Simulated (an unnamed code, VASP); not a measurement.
# Cross-check of CsSbO3 (perovskite type (invented)) between VASP and the unnamed code, part 2 of 2

Aim: how closely do two programs agree when they are given the same cell, functional and k mesh? The cell is generated by rule, not measured, and may not be a known phase. The cell is taken from a series of runs on this material, whose earlier steps may have relaxed, scaled, displaced or heated it; both programs get it as it stands.

VASP 6.6.1 and the unnamed code.

So far: The structure; VASP: relaxation of cell and atoms, PBEsol.

## Step 3: unnamed code: relaxation of cell and atoms, PBEsol

Level of this step: the unnamed code beside VASP: Kohn-Sham DFT, plane waves, PBEsol (unnamed code).

The unnamed code runs on its default PAW (the set named soft_2) files.

The same cell, functional, mesh and smearing now go to the unnamed code, which takes its cutoff from its data sets.

Contents of input.yaml:

```yaml
crystal:
  lattice:
    - [4.1289833053, 0.0, 0.0]
    - [0.0, 4.1289833053, 0.0]
    - [0.0, 0.0, 4.1289833053]
  atoms:
    - { symbol: Cs, position: [0.0, 0.0, 0.0] }
    - { symbol: Sb, position: [0.5, 0.5, 0.5] }
    - { symbol: O, position: [0.5, 0.5, 0.0] }
    - { symbol: O, position: [0.5, 0.0, 0.5] }
    - { symbol: O, position: [0.0, 0.5, 0.5] }
kpoints:
  mp_grid: { grid: [10, 10, 10] }
hamiltonian:
  xc: pbesol
scf:
  occupations: { method: gaussian, width: 0.1 }
output:
  forces: true
  stress: true
  eigenvalues: true
  write_density: true
  write_potential: true
  elf: true
  volumetric_format: npy
relax:
  adjacent_minimum: "off"
  f_tol: 0.005
  max_steps: 80
  cell: { stress_tol: 0.05 }
```

Command:

```sh
> dft run input.yaml --threads 4 --pin off --max-ram 9216MiB --backend cpu --events-out ev --progress --plain --runs-dir out
```

Numbers of over 12 decimals in the logs are rounded to 6 here.

What it wrote:

```text
Engine: dft, aarch64-unknown-linux-gnu
Pseudopotentials: kind: paw
Pseudopotential: Cs, paw, valence charge 9, recommended cutoff 420 eV (normal), Cs.paw
Pseudopotential: Sb, paw, valence charge 15, recommended cutoff 420 eV (normal), Sb.paw
Pseudopotential: O, paw, valence charge 6, recommended cutoff 420 eV (normal), O.paw
Functional definition: PBEsol
  exchange = pbesol_x
  correlation = pbesol_c
Crystal: 5 atoms, lattice volume = 70.393 Å³
Basis set: ecut = 420 eV, 1357 PW (Γ), exchange–correlation on 60×60×60 points (8 copies of the dense FFT grid, shifted against one another)
Bands: 26, of which v1, the nominal top of the filled ones, is band 21 counted from 1 (20 counted from 0)
Symmetry: 48 space group operations
Space group: Pm-3m (ITA 221), of the structure as read, at distance tolerance 4.1e-5 Å
k-points: 56 of 1000
Non-local potential: Cs, projectors of the file, l = 0: 3, l = 1: 2, l = 2: 2, l = 3: 2
Non-local potential: Sb, projectors of the file, l = 0: 2, l = 1: 2, l = 2: 2, l = 3: 2
Non-local potential: O, projectors of the file, l = 0: 2, l = 1: 2, l = 2: 1
PAW form: soft (Blöchl's): semilocal exchange-correlation on the pseudo side does not see the compensation charge
PAW frozen core: Cs, regenerated for the run's functional, and the local potential with it (the file was generated under x = pbe(κ = 0.804, μ = 0.219515), c = pbe(β = 0.066725))
PAW frozen core: Sb, regenerated for the run's functional, and the local potential with it (the file was generated under x = pbe(κ = 0.804, μ = 0.219515), c = pbe(β = 0.066725))
PAW frozen core: O, regenerated for the run's functional, and the local potential with it (the file was generated under x = pbe(κ = 0.804, μ = 0.219515), c = pbe(β = 0.066725))
PAW one-centre angular grid: Cs, 194 points (default); XC on 64 Gauss nodes
PAW one-centre angular grid: Sb, 590 points (default); XC on 64 Gauss nodes
PAW one-centre angular grid: O, 110 points (default); XC on 64 Gauss nodes
Initial density: superposition of atomic densities (neutral atoms: chi_scale 0, normalization atom), corrected by the library's trained network
Initial wavefunctions: pseudopotential atomic-orbital guess
Functional: x = pbesol(κ = 0.804, μ = 0.123457), c = pbesol(β = 0.046)
SCF iter   1: F=—  HF=-13675.341044 eV  |F-HF|=—  |Δ(HF+E_count)|=         —  Δρ=1.58e-2  dr2=1.40e-1  ethr=1.77e-3  ⟨swp⟩=6.1  Hψ=7230  notcnv=0
preconditioner: auto → Kerker (q_TF=auto, 2.503 Å⁻¹)  [metal: Δε(μ)=0.078 eV  Ē_g=13.827 eV  σ=0.100 eV  W_gap=0.41  n_scr=18 (ndim 8)  ℏωp=25.0 eV  f_vac=0.000  D(μ)=1.55/eV (n_scr^D=6)]
SCF iter   2: F=—  HF=-13675.307825 eV  |F-HF|=—  |Δ(HF+E_count)|=   3.32e-2  Δρ=5.96e-3  dr2=2.42e-2  ethr=3.33e-4  ⟨swp⟩=2.1  Hψ=2246  notcnv=0  defer=31
preconditioner: auto → Resta (q_TF=auto, 2.503 Å⁻¹)  ε∞=4.3  [insulator: Δε(μ)=0.116 eV  Ē_g=13.858 eV  σ=0.100 eV  W_gap=0.56  n_scr=18 (ndim 8)  ℏωp=25.0 eV  f_vac=0.000  D(μ)=1.51/eV (n_scr^D=6)  ε∞_Penn≈4.3]
SCF iter   3: F=—  HF=-13675.302678 eV  |F-HF|=—  |Δ(HF+E_count)|=   5.15e-3  Δρ=1.21e-3  dr2=5.50e-4  ethr=5.76e-5  ⟨swp⟩=2.1  Hψ=2029  notcnv=0  defer=31
SCF iter   4: F=—  HF=-13675.302632 eV  |F-HF|=—  |Δ(HF+E_count)|=   4.64e-5  Δρ=4.47e-4  dr2=1.06e-4  ethr=1.31e-6  ⟨swp⟩=2.0  Hψ=2218  notcnv=0  defer=31
SCF iter   5: F=—  HF=-13675.302596 eV  |F-HF|=—  |Δ(HF+E_count)|=   3.61e-5  Δρ=7.66e-5  dr2=5.06e-6  ethr=2.51e-7  ⟨swp⟩=2.3  Hψ=2312  notcnv=0  defer=31
SCF iter   6: F=—  HF=-13675.302574 eV  |F-HF|=—  |Δ(HF+E_count)|=   2.21e-5  Δρ=4.75e-5  dr2=1.01e-6  ethr=1.20e-8  ⟨swp⟩=2.0  Hψ=2299  notcnv=0  defer=31
SCF iter   7: F=-13675.302573 eV  HF=-13675.302573 eV  |F-HF|=1.15e-8  |Δ(HF+E_count)|=   2.70e-7  Δρ=6.06e-6  dr2=1.67e-8  ethr=2.38e-10  ⟨swp⟩=11.2  Hψ=11236  notcnv=0
SCF 1 converged in 7 iterations: F = -13675.302573 eV  dr2 = 1.67e-8
  greatest PAW one-centre occupation: 0.997 electrons in one spin orbital (limit 2), on the Sb atom at site 1 (counted from 0), in its partial waves of l = 2
relax step   1: F+E_penalty+E_count = -13675.30257345 eV  Δ(F+E_penalty+E_count) = +0.000e0 eV  max|allowed force component| = 2.151e-29 eV/Å  Δτ_max = 0.0000 Å  P = +0.390 GPa  Ω = 70.393 Å³  (7 SCF iters, dr2 threshold 1.00e-7 eV, accepted)
[...]
relax step   2: F+E_penalty+E_count = -13675.30200466 eV  Δ(F+E_penalty+E_count) = +5.688e-4 eV  max|allowed force component| = 1.588e-29 eV/Å  Δτ_max = 0.0000 Å  P = -0.024 GPa  Ω = 70.618 Å³  energy of the carried Pulay correction = -8.250e-4 eV  (6 SCF iters, dr2 threshold 3.79e-7 eV, accepted)
[...]
relax step   3: F+E_penalty+E_count = -13675.30296444 eV  Δ(F+E_penalty+E_count) = -9.598e-4 eV  max|allowed force component| = 1.488e-29 eV/Å  Δτ_max = 0.0000 Å  P = -0.004 GPa  Ω = 70.618 Å³  stress off target by 4.45e-3 GPa  SCF on the basis re-selected at this cell (its energy is not comparable with the rows above)  (8 SCF iters)
basis re-selected at this cell: Δ(F+E_penalty+E_count) = -9.598e-4 eV, ΔP = +0.019 GPa vs the last step (what re-selecting the basis moved, of the pressure what is left beyond the Pulay correction that the steps carried, after the strain that the cell walked since its last selection, with what the two solves' SCF thresholds leave and, on support functions, any second-order correction that the steps lacked; it is no m [...]
SCF converged after 8 iterations
Free energy (F): -13675.302964 eV
Harris-Foulkes:  -13675.302964 eV  (|F-HF|=3.64e-12)
Internal energy: -13675.295338 eV  (E = F + TS)
E sigma→0 (E₀):  -13675.299151 eV
Entropy (-TS):   -0.007626 eV (-1.525 meV/atom)
Fermi energy:    9.124981 eV
--- Per-component energies (eV) ---
  E_band       = -120.244814
  E_kinetic    = 878.789949
  E_local      = -2720.269128  (includes V_loc(G=0)·N_el)
  E_nonlocal   = 547.534521
  E_hartree    = 1157.285181
  E_xc         = -530.704544
  E_vxc        = -506.274959  (∫ρ·V_xc dr)
  E_paw        = -9947.129911  (= ΣΔE_a)
  E_vpaw       = -634.602920  (= ΣTr[D̂ρ^β])
  E_aug_tail   = 0.007360  (compensation charges beyond the density's cutoff)
  E_ewald      = -3061.390647
  E_core_change = 0.581881  (= ΣΔE_core)
  E_smearing   = -0.007626  (= −TS)
  E_closure    = -0.000000  (closes the sum)
  Σ components = -13675.302964   (vs F -13675.302964, Δ=0.00e0)
--- Forces (eV/Å), atoms counted from 1 ---
  atom   1  Cs    -0.00000000     0.00000000    -0.00000000
  atom   2  Sb     0.00000000    -0.00000000     0.00000000
  atom   3  O     -0.00000000    -0.00000000     0.00000000
  atom   4  O      0.00000000    -0.00000000     0.00000000
  atom   5  O      0.00000000    -0.00000000     0.00000000
  max |Σ_I F_I| component: 2.24e-29 eV/Å
--- Stress (GPa, compression-positive) ---
       -0.004453      -0.000000       0.000000
       -0.000000      -0.004453       0.000000
        0.000000       0.000000      -0.004453
  P = ⅓ Tr σ = -0.0045 GPa (-0.045 kbar)
--- Band table (eV; the first three rows and the last of 56) ---
  k-point 0: bands = [... 17 lower, 8.0692, 8.0692, 9.0559, 9.0559, 9.0559, 16.1539, 16.1539, 18.2129, ... 1 higher]
  k-point 1: bands = [... 17 lower, 8.0393, 8.0393, 9.0079, 9.0079, 9.0198, 16.3000, 16.3545, 18.2795, ... 1 higher]
  k-point 2: bands = [... 17 lower, 7.9737, 7.9737, 8.8841, 8.8841, 9.2062, 16.6942, 16.8715, 18.4240, ... 1 higher]
  k-point 55: bands = [... 17 lower, 8.8436, 9.0785, 9.0785, 9.0785, 13.6697, 13.6697, 13.6697, 15.8128, ... 1 higher]
--- Relaxed structure (2 steps of the walk, 2 accepted, 1 SCFs on fresh bases) ---
  F+E_penalty+E_count = -13675.30296444 eV   max|allowed force component| = 1.488e-29 eV/Å   (the final SCF, on the basis selected at the relaxed cell)
  cell:  # Å, volume = 70.6182 Å³
    - [4.133382, 0, 0]
    - [0, 4.133382, 0.0]
    - [0, 0.0, 4.133382]
  atoms:
    - { symbol: Cs, position: [0, 0, 0] }
    - { symbol: Sb, position: [0.5, 0.5, 0.5] }
    - { symbol: O, position: [0.5, 0.5, 0] }
    - { symbol: O, position: [0.5, 0, 0.5] }
    - { symbol: O, position: [0, 0.5, 0.5] }
```

Run time: 5.3 s. Hardware: 4 threads of Arm Neoverse V2, shared host; peak memory 0.46 GiB.

## Step 4: Differences

Known differences besides the potentials themselves: the data sets hold 42 valence electrons in the unnamed code (on its default PAW (the set named soft_2) files) and 32 in VASP; the cutoff is 420 eV in the unnamed code and 600 eV in VASP; the unnamed code makes its cores anew for this functional, VASP keeps those of its PBE data sets; the unnamed code adds a Pulay correction to the stress that steers its cell, VASP none. Total energies have different zeros and are not compared.

Compared:

```tsv
quantity	unnamed code	VASP	difference
volume (Å³)	70.62	70.61	+0.02 %
edge a after relaxation, in the typed setting (Å)	4.133	4.133	+0.00 %
```

## Step 5: Results

```
difference in volume (relaxation of cell and atoms, PBEsol) : 0.016 %
```

**Reading.** The difference in volume is 0.016 % (relaxation of cell and atoms, PBEsol), within the 1.2 % picked in this series as the mark of a large difference, as far as the stopping tolerances let one tell. The data sets hold unlike numbers of valence electrons (42 in the unnamed code and 32 in VASP), so part of the differences may come from the potentials. How closely two codes agree says nothing of how well the functional describes the real material.

[Lines on the potential files, build, host, timing and source positions are cut from VASP's logs without a mark.]

[Logs are printed without paths, hosts, clocks, repeated set-up lines and the standing remarks that a program may print on its own settings, such as how far it seeks lower states.]

[Hosts, paths, dates, database ids (printed as entryN), source tags and the programs' standing remarks are cut or masked in the printed files.]

[VASP runs that did not converge can be left out without a line of their own.]
